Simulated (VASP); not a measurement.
**A VASP study of La2SbAs (PBEsol): structure first, properties next**

Wanted: the relaxed cell of La2SbAs and its properties. The steps: rough relaxation of the start cell, relaxing cell and atoms (PBEsol), density, ELF and potential (PBEsol), bands along the symmetry lines (PBEsol), total and projected DOS (PBEsol), bands along the symmetry lines (PBEsol + SOC), electric field gradients (PBEsol) and total energy, forces and stress (PBEsol) with a changed input. The cell is invented: it takes the structure of COD entry 1527913, LaAs (space group 225 there), with some of its atoms replaced by other elements, volume scaled by an estimate. It may not be a known or stable phase.

Program: VASP 6.6.1. Level of theory: PBEsol; plane waves and PAW (La, Sb, As). Results are calculated unless marked as measured.

**1. Set-up**

Before any relaxation, the start is as follows. It takes space group R-3m (No. 166, trigonal). The conventional cell has a = 4.454 Å, b = 4.454 Å, c = 21.819 Å, α = 90.00°, β = 90.00°, γ = 120.00°. Nearest to La lie 3 As at 3.15 Å and 3 Sb at 3.15 Å. Nearest to Sb lie 6 La at 3.15 Å. As has 6 La at 3.15 Å nearest. It derives from LaAs. It takes the structure of COD entry 1527913, LaAs (space group 225 there), with some of its atoms replaced by other elements, volume scaled by an estimate. Farther neighbours are not listed.

**2. Rough relaxation of the start cell**

The start is only an estimate, so a cheap relaxation brings it near a minimum before any careful run. PBEsol restores the gradient expansion of exchange and is tuned for the cells of solids.

The input, INCAR:

```
SYSTEM = La2SbAs
PREC = Normal
ENCUT = 400
EDIFF = 1E-05
NELM = 60
ISMEAR = 0
SIGMA = 0.05
LREAL = .FALSE.
ALGO = Fast
GGA = PS
NBANDS = 22
LORBIT = 11
LWAVE = .FALSE.
LCHARG = .FALSE.
KPAR = 2
IBRION = 2
NSW = 40
ISIF = 3
EDIFFG = -0.04
```

The input, POSCAR:

```
La2SbAs
1.0
    2.2268560000      1.2856760000      7.2728820000
   -2.2268560000      1.2856760000      7.2728820000
    0.0000000000     -2.5713520000      7.2728820000
La Sb As
2 1 1
Direct
    0.7500000000      0.7500000000      0.7500000000
    0.2500000000      0.2500000000      0.2500000000
    0.0000000000      0.0000000000      0.0000000000
    0.5000000000      0.5000000000      0.5000000000
```

The input, KPOINTS:

```
Automatic mesh
0
Gamma
4 4 4
0 0 0
```

Potentials, in the order of the species: La, Sb and As (PBE family, release 64).

Run with:

```bash
$ mpirun -np 2 vasp_std
```

Output:

```text
[banner, memory and clock lines left out]
running    2 mpi-ranks, on    1 nodes
 distrk:  each k-point on    1 cores,    2 groups
 distr:  one band on    1 cores,    1 groups

 POSCAR found type information on POSCAR LaSbAs
 POSCAR found :  3 types and       4 ions
|                                                                             |
|               ----> ADVICE to this user running VASP <----                  |
|                                                                             |
|     You enforced a specific xc type in the INCAR file but a different       |
|     [... a line on the potential file left out ...]
|     I HOPE YOU KNOW WHAT YOU ARE DOING!                                     |
|                                                                             |

 LDA part: xc-table for (Slater+PW92), standard interpolation
 POSCAR, INCAR and KPOINTS ok, starting setup
 FFT: planning ... GRIDC
 FFT: planning ... GRID_SOFT
 FFT: planning ... GRID
 WAVECAR not read
 entering main loop
       N       E                     dE             d eps       ncg     rms          rms(c)
DAV:   1     0.316361497453E+03    0.31636E+03   -0.96683E+03   572   0.145E+03
DAV:   2     0.243697902118E+02   -0.29199E+03   -0.28488E+03   892   0.317E+02
DAV:   3    -0.220147101141E+02   -0.46385E+02   -0.45729E+02   906   0.158E+02
DAV:   4    -0.255255052399E+02   -0.35108E+01   -0.33641E+01  1112   0.366E+01
DAV:   5    -0.258981827538E+02   -0.37268E+00   -0.37180E+00   928   0.113E+01    0.505E+00
RMM:   6    -0.256640909956E+02    0.23409E+00   -0.10298E+00   800   0.793E+00    0.303E+00
RMM:   7    -0.257065322011E+02   -0.42441E-01   -0.11117E+00   858   0.450E+00    0.919E-01
RMM:   8    -0.257080516982E+02   -0.15195E-02   -0.32672E-01   809   0.445E+00    0.371E-01
RMM:   9    -0.257029189439E+02    0.51328E-02   -0.66993E-02   842   0.179E+00    0.161E-01
RMM:  10    -0.257075910005E+02   -0.46721E-02   -0.42728E-02   917   0.920E-01    0.203E-01
RMM:  11    -0.257064917483E+02    0.10993E-02   -0.10404E-02   899   0.638E-01    0.117E-01
RMM:  12    -0.257065804166E+02   -0.88668E-04   -0.10268E-02   886   0.599E-01    0.299E-02
RMM:  13    -0.257072028682E+02   -0.62245E-03   -0.52742E-03   919   0.371E-01    0.629E-02
RMM:  14    -0.257074587230E+02   -0.25585E-03   -0.24014E-03   868   0.213E-01    0.786E-02
RMM:  15    -0.257073383228E+02    0.12040E-03   -0.22176E-03   854   0.270E-01    0.385E-02
RMM:  16    -0.257074955221E+02   -0.15720E-03   -0.25130E-03   884   0.243E-01    0.161E-02
RMM:  17    -0.257075999313E+02   -0.10441E-03   -0.11338E-03   808   0.167E-01    0.193E-02
WARNING in EDDRMM: call to ZHEGV failed, returncode =   6  3     15
RMM:  18    -0.257077010766E+02   -0.10115E-03   -0.10713E-03   694   0.142E-01    0.236E-02
RMM:  19    -0.257077600588E+02   -0.58982E-04   -0.69420E-04   671   0.133E-01    0.286E-02
RMM:  20    -0.257078195589E+02   -0.59500E-04   -0.63468E-04   648   0.115E-01    0.317E-02
RMM:  21    -0.257078596471E+02   -0.40088E-04   -0.43139E-04   630   0.105E-01    0.341E-02
RMM:  22    -0.257078940391E+02   -0.34392E-04   -0.40017E-04   623   0.102E-01    0.399E-02
RMM:  23    -0.257079159009E+02   -0.21862E-04   -0.29495E-04   625   0.102E-01    0.506E-02
RMM:  24    -0.257079395159E+02   -0.23615E-04   -0.25645E-04   610   0.101E-01    0.544E-02
RMM:  25    -0.257079550442E+02   -0.15528E-04   -0.19778E-04   594   0.955E-02    0.558E-02
RMM:  26    -0.257079680382E+02   -0.12994E-04   -0.13405E-04   576   0.866E-02    0.569E-02
RMM:  27    -0.257079803507E+02   -0.12312E-04   -0.12582E-04   565   0.886E-02    0.609E-02
WARNING in EDDRMM: call to ZHEGV failed, returncode =   6  3     11
RMM:  28    -0.257079869972E+02   -0.66465E-05   -0.77988E-05   550   0.878E-02
   1 F= -.25707987E+02 E0= -.25707987E+02  d E =-.257080E+02
 curvature:   0.00 expect dE= 0.000E+00 dE for cont linesearch  0.000E+00
 trial: gam= 0.00000 g(F)=  0.149E+00 g(S)=  0.100E-02 ort = 0.000E+00 (trialstep = 0.100E+01)
 search vector abs. value=  0.150E+00
 bond charge predicted
       N       E                     dE             d eps       ncg     rms          rms(c)
DAV:   1    -0.256727533483E+02    0.35227E-01   -0.15556E+01   756   0.241E+01    0.116E+00
RMM:   2    -0.257850683450E+02   -0.11231E+00   -0.12712E+00   786   0.117E+01    0.255E-01
RMM:   3    -0.258124688015E+02   -0.27400E-01   -0.27919E-01   843   0.331E+00    0.357E-01
RMM:   4    -0.258155794400E+02   -0.31106E-02   -0.45083E-02   887   0.123E+00    0.340E-01
RMM:   5    -0.258160401305E+02   -0.46069E-03   -0.33923E-02   820   0.128E+00    0.125E-01
RMM:   6    -0.258173282706E+02   -0.12881E-02   -0.92400E-03   897   0.574E-01    0.188E-01
RMM:   7    -0.258160721067E+02    0.12562E-02   -0.36883E-03   879   0.392E-01    0.103E-01
RMM:   8    -0.258161158185E+02   -0.43712E-04   -0.11160E-02   842   0.653E-01    0.663E-02
RMM:   9    -0.258159985493E+02    0.11727E-03   -0.16620E-03   856   0.267E-01    0.138E-02
RMM:  10    -0.258161061600E+02   -0.10761E-03   -0.11386E-03   833   0.181E-01    0.154E-02
RMM:  11    -0.258161325673E+02   -0.26407E-04   -0.39947E-04   704   0.136E-01    0.439E-03
RMM:  12    -0.258161678472E+02   -0.35280E-04   -0.35856E-04   651   0.122E-01    0.566E-03
RMM:  13    -0.258161904108E+02   -0.22564E-04   -0.22753E-04   627   0.112E-01    0.535E-03
RMM:  14    -0.258162120492E+02   -0.21638E-04   -0.21659E-04   606   0.105E-01    0.566E-03
RMM:  15    -0.258162227071E+02   -0.10658E-04   -0.12537E-04   584   0.101E-01    0.769E-04
RMM:  16    -0.258162357449E+02   -0.13038E-04   -0.13242E-04   571   0.969E-02    0.230E-03
RMM:  17    -0.258162436870E+02   -0.79421E-05   -0.81382E-05   560   0.957E-02
   2 F= -.25816244E+02 E0= -.25816244E+02  d E =-.108257E+00
[...]
3 F= -.25839508E+02 E0= -.25839508E+02  d E =-.131521E+00
[...]
4 F= -.25818078E+02 E0= -.25818078E+02  d E =-.110091E+00
[...]
5 F= -.25842552E+02 E0= -.25842552E+02  d E =-.134565E+00
[...]
6 F= -.25842541E+02 E0= -.25842541E+02  d E =-.134554E+00
[...]
7 F= -.25841905E+02 E0= -.25841905E+02  d E =0.635688E-03
 trial-energy change:    0.000636  1 .order    0.001091   -0.009481    0.011663
 step:   0.5608(harm=  0.5232)  dis= 0.00215  next Energy=   -25.844870 (dE=-0.233E-02)
 bond charge predicted
       N       E                     dE             d eps       ncg     rms          rms(c)
DAV:   1    -0.258591493312E+02   -0.17254E-01   -0.50411E-01   868   0.594E+00    0.604E-01
RMM:   2    -0.258466104224E+02    0.12539E-01   -0.34368E-02   731   0.257E+00    0.291E-01
RMM:   3    -0.258448006193E+02    0.18098E-02   -0.41316E-02   781   0.151E+00    0.858E-02
RMM:   4    -0.258448839980E+02   -0.83379E-04   -0.37339E-03   806   0.428E-01    0.539E-02
RMM:   5    -0.258448742296E+02    0.97684E-05   -0.69528E-04   794   0.158E-01    0.452E-02
RMM:   6    -0.258447994036E+02    0.74826E-04   -0.55702E-04   765   0.248E-01    0.137E-02
RMM:   7    -0.258448207908E+02   -0.21387E-04   -0.25609E-04   661   0.918E-02    0.117E-02
RMM:   8    -0.258448398998E+02   -0.19109E-04   -0.11178E-04   565   0.980E-02    0.181E-02
RMM:   9    -0.258448166144E+02    0.23285E-04   -0.46821E-05   479   0.866E-02    0.134E-02
RMM:  10    -0.258448163085E+02    0.30593E-06   -0.69360E-05   533   0.704E-02
   8 F= -.25844816E+02 E0= -.25844816E+02  d E =-.227512E-02
 curvature:  -0.28 expect dE=-0.367E-04 dE for cont linesearch -0.111E-06
 trial: gam=-0.00408 g(F)=  0.397E-04 g(S)=  0.900E-04 ort =-0.588E-04 (trialstep = 0.105E+01)
 search vector abs. value=  0.130E-03
 reached required accuracy - stopping structural energy minimisation
```

Run time: 4.8 min. Hardware: 2 MPI ranks of AMD EPYC 7R43, shared host; peak memory 0.46 GiB.

The logs omit lines about the potential files and the build; timing stands in the text.

OUTCAR, selected parts (step 2):

```text
ion  position               nearest neighbor table
   1  0.750  0.750  0.750-   4 3.15   4 3.15   3 3.15   3 3.15   4 3.15   3 3.15
   2  0.250  0.250  0.250-   3 3.15   3 3.15   4 3.15   4 3.15   3 3.15   4 3.15
   3  0.000  0.000  0.000-   1 3.15   1 3.15   2 3.15   2 3.15   1 3.15   2 3.15
   4  0.500  0.500  0.500-   2 3.15   2 3.15   1 3.15   1 3.15   2 3.15   1 3.15

  LATTYP: Found a trigonal (rhomboedric) cell.
 ALAT       =     7.7140561968
 COS(alpha) =     0.8333333486

 Subroutine GETGRP returns: Found 12 space group operations
 (whereof 12 operations were pure point group operations)

The static configuration has the point symmetry D_3d.

 Found     13 irreducible k-points:

   k-points           NKPTS =     13   k-points in BZ     NKDIM =     13   number of bands    NBANDS=     22

   dimension x,y,z NGX =    40 NGY =   40 NGZ =   40
   dimension x,y,z NGXF=    80 NGYF=   80 NGZF=   80

   ENCUT  =  400.0 eV  29.40 Ry    5.42 a.u.  12.58 12.58 12.58*2*pi/ulx,y,z

   NELECT =      32.0000    total number of electrons

 k-points in reciprocal lattice and weights: Automatic mesh
   0.00000000  0.00000000  0.00000000       0.016
   0.25000000  0.00000000  0.00000000       0.094
   0.50000000  0.00000000  0.00000000       0.047
   0.25000000  0.25000000  0.00000000       0.094
   0.50000000  0.25000000  0.00000000       0.188
  -0.25000000  0.25000000  0.00000000       0.094
   0.50000000  0.50000000  0.00000000       0.047
   0.25000000  0.25000000  0.25000000       0.031
   0.50000000  0.25000000  0.25000000       0.094
  -0.25000000  0.25000000  0.25000000       0.094
   0.50000000  0.50000000  0.25000000       0.094
  -0.25000000  0.50000000  0.25000000       0.094
   0.50000000  0.50000000  0.50000000       0.016

 average (electrostatic) potential at core
       1 -97.1464       2 -97.1464       3 -84.4217       4 -46.6250

 E-fermi :   6.4485

 k-point     1 :       0.0000    0.0000    0.0000
  band No.  band energies     occupation
    ...
      9      -3.2611      2.00000
     10      -1.4395      2.00000
     11       3.1515      2.00000
     12       4.6064      2.00000
     13       4.6064      2.00000
     14       6.6319      0.00000
     15       6.7042      0.00000
     16       6.7042      0.00000
     17       7.7973      0.00000
     18       7.7973      0.00000
    ...

 k-point     2 :       0.2500    0.0000    0.0000
  band No.  band energies     occupation
    ...
     12       4.5373      2.00000
     13       4.8682      2.00000
     14       5.0707      2.00000
     15       5.7213      2.00000
     16       5.9853      2.00000
     17       7.4518      0.00000
     18       8.3794      0.00000
     19       8.5868      0.00000
     20       8.6180      0.00000
     21       8.7406      0.00000
    ...

 k-point     3 :       0.5000    0.0000    0.0000
  band No.  band energies     occupation
    ...
     12       4.2152      2.00000
     13       4.9927      2.00000
     14       5.0664      2.00000
     15       5.0770      2.00000
     16       5.6288      2.00000
     17       7.4435      0.00000
     18       7.8455      0.00000
     19       8.8560      0.00000
     20       8.8777      0.00000
     21       8.9023      0.00000
    ...

  Total       -0.0349894     -0.0349894      0.0707938      0.0000000     -0.0000000      0.0000000
  in kB       -0.4517121     -0.4517122      0.9139466      0.0000000     -0.0000000      0.0000000
  external PRESSURE =       0.0035075 kB  Pullay stress =       0.0000000 kB

  energy-cutoff  :      400.00
  volume of cell :      124.10
      direct lattice vectors                 reciprocal lattice vectors
     2.226888871  1.285694978  7.224321066     0.224528492  0.129631576  0.046140437
    -2.226888871  1.285694978  7.224321066    -0.224528492  0.129631576  0.046140437
     0.000000000 -2.571389956  7.224321066     0.000000000 -0.259263153  0.046140437

 POSITION                                       TOTAL-FORCE (eV/Angst)
 -----------------------------------------------------------------------------------
      0.00000      0.00000     16.36618         0.000000      0.000000     -0.020281
      0.00000      0.00000      5.30678         0.000000     -0.000000      0.020281
      0.00000      0.00000      0.00000         0.000000      0.000000     -0.000000
      0.00000      0.00000     10.83648        -0.000000      0.000000     -0.000000
 -----------------------------------------------------------------------------------
    total drift:                                0.000000     -0.000000      0.000000

  FREE ENERGIE OF THE ION-ELECTRON SYSTEM (eV)
  ---------------------------------------------------
  free  energy   TOTEN  =       -25.8448163085 eV

  energy  without entropy=      -25.8448163072  energy(sigma->0) =      -25.84481631

 reached required accuracy - stopping structural energy minimisation

 total charge
# of ion       s       p       d       f       tot
--------------------------------------------------
    1        2.030   5.641   0.697   0.126   8.494
    2        2.030   5.641   0.697   0.126   8.494
    3        1.131   1.430   0.010   0.000   2.571
    4        1.219   1.602   0.010   0.000   2.832
--------------------------------------------------
tot          6.410  14.314   1.415   0.252  22.391

[... 3 further parts left out ...]
```

CONTCAR:

```
La2SbAs
   1.00000000000000
     2.2268888706455772    1.2856949778734355    7.2243210660944621
    -2.2268888706455772    1.2856949778734355    7.2243210660944621
     0.0000000000000000   -2.5713899557468709    7.2243210660944621
  La              Sb              As
     2     1     1
Direct
     0.7551428731599875    0.7551428731599875    0.7551428731599875
     0.2448571268400125    0.2448571268400125    0.2448571268400125
     0.0000000000000000    0.0000000000000000    0.0000000000000000
     0.5000000000000000    0.5000000000000000    0.5000000000000000
```

The k-mesh is coarse for a metal. This relaxation is a rough one on cheap settings, only to bring the start near its minimum. The PAW data sets were made with PBE, which is usual practice but a small mismatch for other functionals. The run keeps the 12 symmetry operations of its start, so it cannot find a distortion of lower symmetry.

Relaxation path:

| step | energy less that of the first step (eV) | largest force (eV/Å) | pressure (GPa) | volume (Å³) |
| --- | --- | --- | --- | --- |
| 1 | 0.0000 | 1.2440 | 0.06 | 124.93 |
| 2 | -0.1083 | 0.5096 | -0.43 | 125.14 |
| 3 | -0.1315 | 0.1883 | -0.56 | 125.24 |
| 4 | -0.1101 | 0.5291 | -0.67 | 125.45 |
| 5 | -0.1346 | 0.0376 | -0.61 | 125.29 |
| 6 | -0.1346 | 0.0224 | -0.61 | 125.30 |
| 7 | -0.1339 | 0.0679 | 0.73 | 122.82 |
| 8 | -0.1368 | 0.0203 | 0.00 | 124.10 |

| conventional cell, symmetrised | before | after | change |
| --- | --- | --- | --- |
| a (Å) | 4.454 | 4.454 | +0.0 % |
| b (Å) | 4.454 | 4.454 | +0.0 % |
| c (Å) | 21.819 | 21.673 | -0.7 % |
| volume (Å³/atom) | 31.23 | 31.03 | -0.7 % |

The atoms that moved most (Å, as changes of fractional coordinates times the final cell):

| atom | dx | dy | dz | length |
| --- | --- | --- | --- | --- |
| La1 | 0.000 | 0.000 | 0.111 | 0.111 |
| La2 | 0.000 | 0.000 | -0.111 | 0.111 |

The relaxed structure:

```xyz
4
Lattice="2.2269 1.2857 7.2243 -2.2269 1.2857 7.2243 0.0000 -2.5714 7.2243" Properties=species:S:1:pos:R:3 pbc="T T T"
La    0.0000    0.0000   16.3662
La    0.0000    0.0000    5.3068
Sb    0.0000    0.0000    0.0000
As    0.0000    0.0000   10.8365
```

This step gave:

```yaml
electrons: 32
bands: 22
irreducible_k_points: 13
symmetry_operations: 12
free_energy_toten: -25.84 eV
fermi_energy: 6.449 eV
pressure: 3.51e-4 GPa
metallic_judged_on_the_points_sampled: yes
scf_cycles_over_all_ionic_steps: 113
```

It ends with a largest force of 0.020 eV/Å and a pressure of 0.00 GPa.

[end of part 1 of 4]

[Lines on the potential files, build, host, timing and source positions are cut from VASP's logs without a mark.]

[Logs are printed without paths, hosts, clocks, repeated set-up lines and the standing remarks that a program may print on its own settings, such as how far it seeks lower states.]

[Hosts, paths, dates, database ids (printed as entryN), source tags and the programs' standing remarks are cut or masked in the printed files.]

[A measured line is paired with the nearest computed mode of its activity, which favours agreement.]

[In band tables of VASP the shares of atoms and orbitals are scaled to a sum of 1 inside the atoms' spheres.]
